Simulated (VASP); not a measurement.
Given:

```yaml
crystal:
  lattice:
    - [3.14278, 0.00000, 0.00000]
    - [0.00000, 3.14278, 0.00000]
    - [0.00000, 0.00000, 3.14278]
  atoms:
    - { symbol: Tm, position: [0.00000, 0.00000, 0.00000] }
```

Level of theory: PBEsol GGA with spin-orbit coupling, VASP's PBE PAW potentials (set 64) (plane waves; VASP). Settings: 400 eV cut-off, 10×10×10 Γ-centred mesh, Gaussian smearing of 0.050 eV, potentials Tm_3.

The 4f electrons are frozen in the core of the lanthanide potential, so the 4f levels and their magnetism are missing.

The job: Tm (relaxed from the simple-cubic structure, space group Pm-3m), 1 atom, PBEsol+SOC, static run, 400 eV, 10×10×10 Γ-centred mesh, with bands along high-symmetry lines (6 segments of 8 k-points) in the same run. Roughly how much core time does it take on a busy server core?

About 90 core-seconds (one run on a shared machine, a rough figure). It had 56 irreducible k-points, 16 bands, up to 1174 plane waves and 12 electronic steps.

The structure was generated: Tm was put into the simple-cubic type (Pm-3m), which need not be its known phase. It was relaxed first, which changed the volume by -8 %.
